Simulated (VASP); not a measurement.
# Li2Re (P6/mmm) in VASP: a series of runs

Runs on Li2Re. Level: PBE. Tasks: single point, relaxation of cell and atoms.

All numbers are computed with VASP 6.6.1; they aren't measurements. Logs are shortened: lines on timing, memory, paths and dates and some standing lists are left out, and cuts for length are marked.

## Step 1: The cell of the first run

Symmetry: P6/mmm, No. 191, hexagonal system. Conventional cell: a = 4.791 Å, b = 4.791 Å, c = 2.394 Å, α = 90.00°, β = 90.00°, γ = 120.00°. Re (site symmetry 6/mmm) has 2 Re at 2.39 Å and 6 Li at 2.77 Å within 3.2 Å. Li (site symmetry -6m2) has 5 Li at 2.39 to 2.77 Å and 3 Re at 2.77 Å within 3.2 Å.

## Step 2: Single point, PBE

Contents of INCAR:

```
  PREC = Accurate
  ENCUT = 520
  EDIFF = 1E-7
  ISMEAR = -1
  SIGMA = 0.05
  LREAL = F
  LASPH = T
  NELM = 100
  ALGO = Normal
  ISIF = 2
  LWAVE = F
  LCHARG = F
  GGA = PE
  NBANDS = 22
```

Contents of KPOINTS:

```
regular mesh
0
Gamma
  8 8 4
```

Contents of POSCAR:

```
Li2Re
1.0
    4.7914255383      0.0000000000      0.0000000000
   -2.3957127691      4.1494962365      0.0000000000
    0.0000000000      0.0000000000      4.7881931527
Re Li
2 4
Direct
    0.0000000000      0.0000000000      0.7499999802
    0.0000000000      0.0000000000      0.2500000198
    0.6666666667      0.3333333333      0.7499985691
    0.3333333333      0.6666666667      0.7499985691
    0.3333333333      0.6666666667      0.2500014309
    0.6666666667      0.3333333333      0.2500014309
```

Potentials or basis: VASP PAW PBE potentials, release 64 (Re, Li_sv).

On the command line:

```console
cat potpaw_PBE.64/Re/POTCAR potpaw_PBE.64/Li_sv/POTCAR > POTCAR
mpirun -np 1 vasp_std > vasp.out
```

OUTCAR:

```text
PREC = Accurate
   ENCUT = 520
   EDIFF = 1E-7
   ISMEAR = -1
   LREAL = F
   LASPH = T
   NELM = 100
   ISIF = 2
   GGA = PE

 ion  position               nearest neighbor table
   1  0.000  0.000  0.750-   2 2.39   2 2.39   3 2.77   4 2.77   4 2.77   3 2.77   3 2.77   4 2.77

   2  0.000  0.000  0.250-   1 2.39   1 2.39   6 2.77   5 2.77   5 2.77   6 2.77   6 2.77   5 2.77

   3  0.667  0.333  0.750-   6 2.39   6 2.39   1 2.77   1 2.77   1 2.77
   4  0.333  0.667  0.750-   5 2.39   5 2.39   1 2.77   1 2.77   1 2.77
   5  0.333  0.667  0.250-   4 2.39   4 2.39   2 2.77   2 2.77   2 2.77
   6  0.667  0.333  0.250-   3 2.39   3 2.39   2 2.77   2 2.77   2 2.77

  LATTYP: Found a hexagonal cell.
 ALAT       =     4.7914255383
 C/A-ratio  =     0.9993253812

  Lattice vectors:

 A1 = (   4.7914255383,   0.0000000000,   0.0000000000)
 A2 = (  -2.3957127691,   4.1494962365,   0.0000000000)
 A3 = (   0.0000000000,   0.0000000000,   4.7881931527)

Analysis of symmetry for initial positions (statically):
=====================================================================
 Subroutine PRICEL returns following result:

  LATTYP: Found a hexagonal cell.
 ALAT       =     4.7914255383
 C/A-ratio  =     0.4996626510

  Lattice vectors:

 A1 = (   4.7914255383,   0.0000000000,   0.0000000000)
 A2 = (  -2.3957127691,   4.1494962365,   0.0000000000)
 A3 = (   0.0000000000,   0.0000000000,   2.3940963867)

   2 primitive cells build up your supercell.

 Routine SETGRP: Setting up the symmetry group for a
 hexagonal supercell.

 Subroutine GETGRP returns: Found 24 space group operations
 (whereof 24 operations were pure point group operations)
 out of a pool of 24 trial point group operations.

The static configuration has the point symmetry D_6h.

Analysis of symmetry for dynamics (positions and initial velocities):
=====================================================================
 Subroutine PRICEL returns following result:

  LATTYP: Found a hexagonal cell.
 ALAT       =     4.7914255383
 C/A-ratio  =     0.4996626510

  Lattice vectors:

 A1 = (   4.7914255383,   0.0000000000,   0.0000000000)
 A2 = (  -2.3957127691,   4.1494962365,   0.0000000000)
 A3 = (   0.0000000000,   0.0000000000,   2.3940963867)

   2 primitive cells build up your supercell.

 Routine SETGRP: Setting up the symmetry group for a
 hexagonal supercell.

 Subroutine GETGRP returns: Found 24 space group operations
 (whereof 24 operations were pure point group operations)
 out of a pool of 24 trial point group operations.

The dynamic configuration has the point symmetry D_6h.

 Subroutine INISYM returns: Found 24 space group operations
 (whereof 24 operations are pure point group operations),
 and found     2 'primitive' translations

----------------------------------------------------------------------------------------

                                     Primitive cell

  volume of cell :      47.5994

  direct lattice vectors                    reciprocal lattice vectors
     4.791425538  0.000000000  0.000000000     0.208706155  0.120496555  0.000000000
    -2.395712769  4.149496237  0.000000000     0.000000000  0.240993109  0.000000000
     0.000000000  0.000000000  2.394096387     0.000000000  0.000000000  0.417694127

  length of vectors
     4.791425538  4.791425538  2.394096387     0.240993109  0.240993109  0.417694127

  position of ions in fractional coordinates (direct lattice)
     0.000000000  0.000000000  0.500000079
     0.666666667  0.333333333  0.499997257
     0.333333333  0.666666667  0.499997257

  ion indices of the primitive-cell ions
   primitive index   ion index
                 1           1
                 2           3
                 3           4

----------------------------------------------------------------------------------------

 KPOINTS: regular mesh

Automatic generation of k-mesh.
 Grid dimensions read from file:
 generate k-points for:    8    8    4

 Generating k-lattice:

  Cartesian coordinates                     Fractional coordinates (reciprocal lattice)
     0.026088269  0.015062069  0.000000000     0.125000000  0.000000000  0.000000000
     0.000000000  0.030124139  0.000000000     0.000000000  0.125000000  0.000000000
     0.000000000  0.000000000  0.052211762     0.000000000  0.000000000  0.250000000

  Length of vectors
     0.030124139  0.030124139  0.052211762

  Shift w.r.t. Gamma in fractional coordinates (k-lattice)
     0.000000000  0.000000000  0.000000000

 Subroutine IBZKPT returns following result:
 ===========================================

 Found     30 irreducible k-points:

 Following reciprocal coordinates:
            Coordinates               Weight
  0.000000  0.000000  0.000000      1.000000
  0.125000  0.000000  0.000000      6.000000
  0.250000  0.000000  0.000000      6.000000
  0.375000  0.000000  0.000000      6.000000
  0.500000  0.000000  0.000000      3.000000
  0.125000  0.125000  0.000000      6.000000
[... 16 lines left out ...]
  0.250000  0.000000  0.500000      6.000000
  0.375000  0.000000  0.500000      6.000000
 [... further k-points ...]
   k-points           NKPTS =     30   k-points in BZ     NKDIM =     30   number of bands    NBANDS=     22
   number of dos      NEDOS =    301   number of ions     NIONS =      6
   total plane-waves  NPLWV =  46656
   dimension x,y,z NGX =    36 NGY =   36 NGZ =   36
   dimension x,y,z NGXF=    72 NGYF=   72 NGZF=   72
   ions per type =               2   4
   NGX,Y,Z   is equivalent  to a cutoff of  12.49, 12.49, 12.50 a.u.
   NGXF,Y,Z  is equivalent  to a cutoff of  24.98, 24.98, 25.00 a.u.
 SYSTEM =  unknown system
   PREC   = accura    normal or accurate (medium, high low for compatibility)
   ISTART =      0    job   : 0-new  1-cont  2-samecut
   ICHARG =      2    charge: 1-file 2-atom 10-const
   ISPIN  =      1    spin polarized calculation?
   LNONCOLLINEAR =      F non collinear calculations
   LSORBIT =      F    spin-orbit coupling
   LASPH  =      T    aspherical Exc in radial PAW
   ENCUT  =  520.0 eV  38.22 Ry    6.18 a.u.   8.91  8.91  8.90*2*pi/ulx,y,z
   NELM   =    100;   NELMIN=  2; NELMDL= -5     # of ELM steps
   EDIFF  = 0.1E-06   stopping-criterion for ELM
   LREAL  =      F    real-space projection
   EDIFFG = 0.1E-05   stopping-criterion for IOM
   NSW    =      0    number of steps for IOM
   IBRION =     -1    ionic relax: 0-MD 1-quasi-New 2-CG
   NFREE  =      0    steps in history (QN), initial steepest desc. (CG)
   ISIF   =      2    stress and relaxation
   ISYM   =      2    0-nonsym 1-usesym 2-fastsym
   POTIM  = 0.5000    time-step for ionic-motion
   TEBEG  =    0.0;   TEEND  =   0.0 temperature during run
   PSTRESS=    0.0 pullay stress
   NELECT =      26.0000    total number of electrons
   NUPDOWN=      -1.0000    fix difference up-down
   EMIN   =  10.00;   EMAX   =-10.00  energy-range for DOS
   EFERMI =   0.00;   METHOD = LEGACY
   ISMEAR =    -1;   SIGMA  =   0.05  broadening in eV -4-tet -1-fermi 0-gaus
   EFERMI_NEDOS =   21; number of points for ismear=-14 and -15
   IALGO  =     38    algorithm
   IMIX   =      4    mixing-type and parameters
     AMIX     =   0.40;   BMIX     =  1.00
     AMIX_MAG =   1.60;   BMIX_MAG =  1.00
  volume/ion in A,a.u.               =      15.87       107.07
  Fermi-wavevector in a.u.,A,eV,Ry     =   1.062157  2.007186 15.349785  1.128177
  Thomas-Fermi vector in A             =   2.197598
   LORBIT       =      0    0 simple, 1 ext, 2 COOP (PROOUT), +10 PAW based schemes
   GGA     = PE    functional components
   LHFCALC =     F    Hartree Fock is set to
   AEXX    =    0.0000 exact exchange contribution
   IVDW    =     0    specifies the selected vdW correction
   LEPSILON=     F    determine dielectric tensor
   LRPA    =     F    only Hartree local field effects (RPA)
 non-spin polarized calculation
  energy-cutoff  :      520.00
  volume of cell :       95.20
 maximum number of plane-waves:      2608
 NGX is ok and might be reduce to    36
   NGX = 17   NGY = 17   NGZ = 17

 number of electron      26.0000027 magnetization

 Free energy of the ion-electron system (eV)
  ---------------------------------------------------
  ext. energy  EPLUGINS =         0.00000000
  ---------------------------------------------------
  free energy    TOTEN  =       -28.12060685 eV

  energy without entropy =      -28.07508164  energy(sigma->0) =      -28.09784425

 E-fermi :   2.6332     XC(G=0):  -9.6245

 val. band max:        2.6318855342   @ k =   0.2500   0.1250   0.2500
 cond. band min:       2.6374615159   @ k =   0.1250   0.1250   0.2500
 fundamental gap:      0.0055759817
 Fermi energy:         2.6331798261

 k-point     1 :       0.0000    0.0000    0.0000
  band No.  band energies     occupation
      1     -43.0163      2.00000
      2     -42.9860      2.00000
      3     -42.9416      2.00000
      4     -42.9154      2.00000
      5      -3.2320      2.00000
      6      -1.1419      2.00000
[... 14 lines left out ...]
     21       9.0739      0.00000
     22       9.8804      0.00000

 k-point     2 :       0.1250    0.0000    0.0000
  band No.  band energies     occupation
      1     -43.0153      2.00000
      2     -42.9870      2.00000
      3     -42.9407      2.00000
      4     -42.9163      2.00000
      5      -3.1637      2.00000
      6      -1.1054      2.00000
[... 14 lines left out ...]
     21       8.9866      0.00000
     22      10.1550      0.00000

 k-point     3 :       0.2500    0.0000    0.0000
  band No.  band energies     occupation
      1     -43.0124      2.00000
      2     -42.9899      2.00000
      3     -42.9381      2.00000
      4     -42.9188      2.00000
      5      -2.9908      2.00000
      6      -0.9846      2.00000
[... 14 lines left out ...]
     21       8.8513      0.00000
     22       9.2932      0.00000
[... 476 lines left out ...]
 k-point    23 :       0.2500    0.0000    0.5000
  band No.  band energies     occupation
      1     -42.9753      2.00000
      2     -42.9753      2.00000
      3     -42.9544      2.00000
      4     -42.9544      2.00000
      5      -0.7334      2.00000
      6      -0.7333      2.00000
[... 14 lines left out ...]
     21       8.6727      0.00000
     22       8.6729      0.00000

 k-point    24 :       0.3750    0.0000    0.5000
  band No.  band energies     occupation
      1     -42.9716      2.00000
      2     -42.9716      2.00000
      3     -42.9580      2.00000
      4     -42.9580      2.00000
      5      -0.3233      2.00000
      6      -0.3232      2.00000
[... 14 lines left out ...]
     21       8.5127      0.00000
     22       8.5129      0.00000

 [... further k-points ...]

------------------------ aborting loop because EDIFF is reached ----------------------------------------

  FORCE on cell =-STRESS in cart. coord.  units (eV):
  Direction    XX          YY          ZZ          XY          YZ          ZX
  --------------------------------------------------------------------------------------
  -------------------------------------------------------------------------------------
  Total       -0.1154475     -0.1154475     -1.0696825     -0.0000000     -0.0000000      0.0000000
  in kB       -1.9429578     -1.9429578    -18.0025358     -0.0000000     -0.0000000      0.0000000
  external PRESSURE =      -7.2961505 kB  Pullay stress =       0.0000000 kB

 VOLUME and BASIS-vectors are now :
 -----------------------------------------------------------------------------
  energy-cutoff  :      520.00
  volume of cell :       95.20
      direct lattice vectors                 reciprocal lattice vectors
     4.791425538  0.000000000  0.000000000     0.208706155  0.120496555  0.000000000
    -2.395712769  4.149496237  0.000000000     0.000000000  0.240993109  0.000000000
     0.000000000  0.000000000  4.788193153     0.000000000  0.000000000  0.208847047

 POSITION                                       TOTAL-FORCE (eV/Angst)
 -----------------------------------------------------------------------------------
      0.00000      0.00000      3.59114        -0.000000      0.000000      0.000000
      0.00000      0.00000      1.19705        -0.000000      0.000000      0.000000
      2.39571      1.38317      3.59114         0.000000      0.000000      0.000000
     -0.00000      2.76633      3.59114        -0.000000     -0.000000      0.000000
     -0.00000      2.76633      1.19706         0.000000     -0.000000      0.000000
      2.39571      1.38317      1.19706        -0.000000      0.000000      0.000000
 -----------------------------------------------------------------------------------
    total drift:                               -0.000000      0.000000      0.000000

  FREE ENERGIE OF THE ION-ELECTRON SYSTEM (eV)
  ---------------------------------------------------
  free  energy   TOTEN  =       -28.1206068469 eV

  energy  without entropy=      -28.0750816434  energy(sigma->0) =      -28.09784425
```

Wall time 62 s (1 thread of Intel Xeon Platinum 8488C (Sapphire Rapids), shared host); peak memory 0.23 GiB.

What came out:

- Free energy: -28.1206 eV
- Band gap on the k mesh: zero (bands 13 and 14 overlap by 1.33 eV)

Levels at points of the mesh, in eV from the Fermi level:
| k point | band 8 | band 9 | band 10 | band 11 | band 12 | band 13 | band 14 | band 15 | band 16 | band 17 |
| --- | --- | --- | --- | --- | --- | --- | --- | --- | --- | --- |
| (0.00, 0.00, 0.00) | -2.89 | -2.20 | -2.20 | -0.14 | 0.15 | 0.20 | 0.20 | 2.60 | 2.60 | 3.95 |
| (0.50, 0.00, 0.00) | -2.97 | -1.87 | -1.34 | -0.99 | 0.04 | 0.07 | 0.74 | 0.80 | 2.64 | 3.91 |
| (0.00, 0.00, 0.50) | -1.17 | -1.17 | -1.17 | -0.81 | -0.81 | -0.81 | -0.81 | -0.25 | -0.25 | 6.13 |
| (0.50, 0.00, 0.50) | -2.17 | -1.16 | -1.16 | -0.51 | -0.51 | -0.21 | -0.21 | -0.19 | -0.19 | 2.09 |

Caveat: the cutoff is under 1.25 times the usual one of these potentials, so pressure, stress and relaxed cells hold a basis-set (Pulay) error; spin-orbit coupling is left out, which moves the levels of the heavy elements.

(Part 1 of 2 ends here.)
